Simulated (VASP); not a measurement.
# OsSCl (P1) in VASP: single point with PBE

Aim: the single point of OsSCl with PBE.

All numbers are computed with VASP 6.6.1; they aren't measurements. Logs are shortened: lines on timing, memory, paths and dates and some standing lists are left out, and cuts for length are marked.

## (1) Starting point

The typed cell holds 12 atoms: a = 7.152 Å, b = 3.826 Å, c = 9.269 Å, α = 90.84°, β = 90.33°, γ = 89.48°.

The cell was built by a generator and needn't be a form met in nature.

## (2) Single point, PBE

INCAR

```
SYSTEM = OsSCl
PREC = Accurate
ENCUT = 520
EDIFF = 1E-7
ISMEAR = -1
SIGMA = 0.1
LREAL = .FALSE.
LASPH = .TRUE.
NELM = 100
ALGO = Fast
ISIF = 2
LWAVE = .FALSE.
LCHARG = .FALSE.
GGA = PE
NBANDS = 54
```

KPOINTS

```
Automatic mesh
0
Gamma
  3 5 2
  0.5 0 0
```

POSCAR

```
OsSCl
1.0
    7.1514050000      0.0328430000     -0.0202920000
    0.0169300000      3.8260890000     -0.0276440000
   -0.0261590000     -0.0691310000      9.2690600000
S Os Cl
4 4 4
Direct
    0.8383520000      0.2798920000      0.9758260000
    0.6696970000      0.8212400000      0.4442530000
    0.2741270000      0.2453140000      0.5642990000
    0.1860810000      0.7235590000      0.0392000000
    0.1555330000      0.2274730000      0.8745590000
    0.3926440000      0.7274430000      0.3691760000
    0.6245690000      0.1585330000      0.6233430000
    0.8205550000      0.7545080000      0.1481680000
    0.5341880000      0.2526370000      0.1683160000
    0.9673710000      0.8001510000      0.6895500000
    0.0201070000      0.2531420000      0.3168140000
    0.4947810000      0.7295030000      0.8214120000
```

Potentials or basis: VASP PAW PBE potentials, release 64 (S, Os, Cl).

The run is started by

```console
cat potpaw_PBE.64/S/POTCAR potpaw_PBE.64/Os/POTCAR potpaw_PBE.64/Cl/POTCAR > POTCAR
mpirun -np 1 vasp_std > vasp.out
```

OUTCAR:

```text
SYSTEM = OsSCl
   PREC = Accurate
   ENCUT = 520
   EDIFF = 1E-7
   ISMEAR = -1
   LREAL = .FALSE.
   LASPH = .TRUE.
   NELM = 100
   ISIF = 2
   GGA = PE

 ion  position               nearest neighbor table
   1  0.838  0.280  0.976-   8 2.40   5 2.47   8 2.59
   2  0.670  0.821  0.444-   7 2.11   6 2.13   8 2.96   7 3.07
   3  0.274  0.245  0.564-   7 2.58   6 2.75   6 2.79   5 3.00
   4  0.186  0.724  0.039-   5 2.43   5 2.48   8 2.81
   5  0.156  0.227  0.875-   4 2.43   1 2.47   4 2.48  10 2.71   3 3.00
   6  0.393  0.727  0.369-   2 2.13   3 2.75   9 2.77   3 2.79   9 2.95   7 3.30
   7  0.625  0.159  0.623-   2 2.11   3 2.58  12 2.66  10 2.87  12 2.98   2 3.07   6 3.30
   8  0.821  0.755  0.148-   1 2.40   1 2.59   9 2.79   4 2.81   9 2.83  11 2.84  11 2.86   2 2.96

   9  0.534  0.253  0.168-   6 2.77   8 2.79   8 2.83   6 2.95
  10  0.967  0.800  0.690-   5 2.71   7 2.87
  11  0.020  0.253  0.317-   8 2.84   8 2.86
  12  0.495  0.730  0.821-   7 2.66   7 2.98

  LATTYP: Found a triclinic cell.
 ALAT       =    10.4266455483
 B/A-ratio  =     0.3669661832
 C/A-ratio  =     1.6304029509
 COS(alpha) =     0.0004087846
 COS(beta)  =     0.5752575489
 COS(gamma) =     0.7277336872

  Lattice vectors:

 A1 = (  -7.1175450000,   7.6193350000,  -0.0349960000)
 A2 = (   0.0169300000,   3.8260890000,  -0.0276440000)
 A3 = ( -14.2766510000,   0.0034450000,  -9.2284760000)

Analysis of symmetry for initial positions (statically):
=====================================================================
 Subroutine PRICEL returns:
 Original cell was already a primitive cell.

 Routine SETGRP: Setting up the symmetry group for a
 triclinic supercell.

 Subroutine GETGRP returns: Found  1 space group operations
 (whereof  1 operations were pure point group operations)
 out of a pool of  2 trial point group operations.

The static configuration has the point symmetry C_1 .

Analysis of symmetry for dynamics (positions and initial velocities):
=====================================================================
 Subroutine PRICEL returns:
 Original cell was already a primitive cell.

 Routine SETGRP: Setting up the symmetry group for a
 triclinic supercell.

 Subroutine GETGRP returns: Found  1 space group operations
 (whereof  1 operations were pure point group operations)
 out of a pool of  2 trial point group operations.

The dynamic configuration has the point symmetry C_1 .

[... 120 lines left out ...]
   NELECT =      84.0000    total number of electrons
   NUPDOWN=      -1.0000    fix difference up-down
   EMIN   =  10.00;   EMAX   =-10.00  energy-range for DOS
   EFERMI =   0.00;   METHOD = LEGACY
   ISMEAR =    -1;   SIGMA  =   0.10  broadening in eV -4-tet -1-fermi 0-gaus
   EFERMI_NEDOS =   21; number of points for ismear=-14 and -15
   IALGO  =     68    algorithm
   IMIX   =      4    mixing-type and parameters
     AMIX     =   0.40;   BMIX     =  1.00
     AMIX_MAG =   1.60;   BMIX_MAG =  1.00
  volume/ion in A,a.u.               =      21.13       142.61
  Fermi-wavevector in a.u.,A,eV,Ry     =   1.132711  2.140513 17.456738  1.283034
  Thomas-Fermi vector in A             =   2.269412
   LORBIT       =      0    0 simple, 1 ext, 2 COOP (PROOUT), +10 PAW based schemes
   GGA     = PE    functional components
   LHFCALC =     F    Hartree Fock is set to
   AEXX    =    0.0000 exact exchange contribution
   IVDW    =     0    specifies the selected vdW correction
   LEPSILON=     F    determine dielectric tensor
   LRPA    =     F    only Hartree local field effects (RPA)
 non-spin polarized calculation
 RMM-DIIS sequential band-by-band and
  energy-cutoff  :      520.00
  volume of cell :      253.60
 maximum number of plane-waves:      6854
 NGX is ok and might be reduce to    54
   NGX = 27   NGY = 15   NGZ = 35

 number of electron      84.0000005 magnetization

 Free energy of the ion-electron system (eV)
  ---------------------------------------------------
  ext. energy  EPLUGINS =         0.00000000
  ---------------------------------------------------
  free energy    TOTEN  =       -59.71757131 eV

  energy without entropy =      -59.29062832  energy(sigma->0) =      -59.50409981

 E-fermi :   4.1460     XC(G=0): -10.1076

 val. band max:        4.1348601641   @ k =   0.5000  -0.0000   0.0000
 cond. band min:       4.1530963914   @ k =  -0.1667   0.4000   0.0000
 fundamental gap:      0.0182362273
 Fermi energy:         4.1459794552

 k-point     1 :       0.1667    0.0000    0.0000
  band No.  band energies     occupation
      1     -11.9880      2.00000
      2     -11.3457      2.00000
      3     -11.0781      2.00000
      4     -10.8893      2.00000
      5      -9.9819      2.00000
      6      -9.4035      2.00000
[... 901 lines left out ...]
     53       7.1065      0.00000
     54       7.2602      0.00000

------------------------ aborting loop because EDIFF is reached ----------------------------------------

  FORCE on cell =-STRESS in cart. coord.  units (eV):
  Direction    XX          YY          ZZ          XY          YZ          ZX
  --------------------------------------------------------------------------------------
  -------------------------------------------------------------------------------------
  Total      -12.6328447    -25.7551317    -17.0404402      1.9835619      1.8158072      4.9562171
  in kB      -79.8114552   -162.7150968   -107.6576467     12.5316955     11.4718594     31.3122583
  external PRESSURE =    -116.7280663 kB  Pullay stress =       0.0000000 kB

 VOLUME and BASIS-vectors are now :
 -----------------------------------------------------------------------------
  energy-cutoff  :      520.00
  volume of cell :      253.60
      direct lattice vectors                 reciprocal lattice vectors
     7.151405000  0.032843000 -0.020292000     0.139836598 -0.000615943  0.000390051
     0.016930000  3.826089000 -0.027644000    -0.001194885  0.261382845  0.001946087
    -0.026159000 -0.069131000  9.269060000     0.000302569  0.000778199  0.107892463

 POSITION                                       TOTAL-FORCE (eV/Angst)
 -----------------------------------------------------------------------------------
      5.97461      1.03097      9.02024         1.389791     -0.395689      0.921569
      4.79156      3.13342      4.08152         0.291097     -1.355466      0.343738
      1.94978      0.90859      5.21818         3.318568      0.013340     -1.769529
      1.34197      2.77180      0.33957        -1.504113      0.305853     -1.504537
      1.09325      0.81498      8.09690        -2.135197     -0.226009      2.261559
      2.81061      2.77064      3.39384        -1.066969     -0.532737      1.218941
      4.45292      0.58398      5.76075        -1.894948      0.413480      0.678213
      5.87702      2.90352      1.33587         2.658027      0.125325     -1.975145
      3.82007      0.97252      1.54231        -0.689547      0.195433      1.337915
      6.91357      3.04555      6.34973        -0.024230      0.663939      0.746439
      0.13979      0.94730      2.92916        -0.901254      0.151841     -1.020493
      3.52924      2.75061      7.58351         0.558776      0.640689     -1.238669
 -----------------------------------------------------------------------------------
    total drift:                                0.000169      0.000006     -0.000112

  FREE ENERGIE OF THE ION-ELECTRON SYSTEM (eV)
  ---------------------------------------------------
  free  energy   TOTEN  =       -59.7175713062 eV

  energy  without entropy=      -59.2906283152  energy(sigma->0) =      -59.50409981
```

OSZICAR:

```text
N       E                     dE             d eps       ncg     rms          rms(c)
[... 13 lines left out ...]
RMM:  14    -0.597182069700E+02    0.78892E-02   -0.14799E-02  2064   0.471E-01    0.444E-01
RMM:  15    -0.597180015095E+02    0.20546E-03   -0.45411E-03  2393   0.241E-01    0.261E-01
RMM:  16    -0.597176149154E+02    0.38659E-03   -0.76005E-04  2179   0.102E-01    0.999E-02
RMM:  17    -0.597175716860E+02    0.43229E-04   -0.28646E-04  2282   0.536E-02    0.450E-02
RMM:  18    -0.597175715876E+02    0.98383E-07   -0.63746E-05  2452   0.269E-02    0.210E-02
RMM:  19    -0.597175713694E+02    0.21825E-06   -0.14986E-05  2400   0.114E-02    0.665E-03
RMM:  20    -0.597175712855E+02    0.83895E-07   -0.35247E-06  2416   0.526E-03    0.312E-03
RMM:  21    -0.597175713062E+02   -0.20701E-07   -0.61163E-07  1638   0.235E-03
   1 F= -.59717571E+02 E0= -.59504100E+02  d E =-.426943E+00
```

It took 10 min on 1 thread of Intel Xeon Platinum 8375C at 2.90GHz (Ice Lake), shared host; peak memory 0.42 GiB.

Results:

| Property | Result |
| --- | --- |
| Free energy | -59.7176 eV |
| Pressure | -11.7 GPa |
| Largest force | 3.761 eV/Å |
| Band gap on the k mesh | none (metal or under the smearing width) |

Forces on the atoms (eV/Å):
```
S    1.390 -0.396  0.922
S    0.291 -1.355  0.344
S    3.319  0.013 -1.770
S   -1.504  0.306 -1.505
Os  -2.135 -0.226  2.262
Os  -1.067 -0.533  1.219
Os  -1.895  0.413  0.678
Os   2.658  0.125 -1.975
Cl  -0.690  0.195  1.338
Cl  -0.024  0.664  0.746
Cl  -0.901  0.152 -1.020
Cl   0.559  0.641 -1.239
```

Caveat: forces of over 1 eV/Å show positions far from the minimum, so gaps and moduli don't describe the material at rest. The run has no spin-orbit coupling, so splittings on Os are missing.
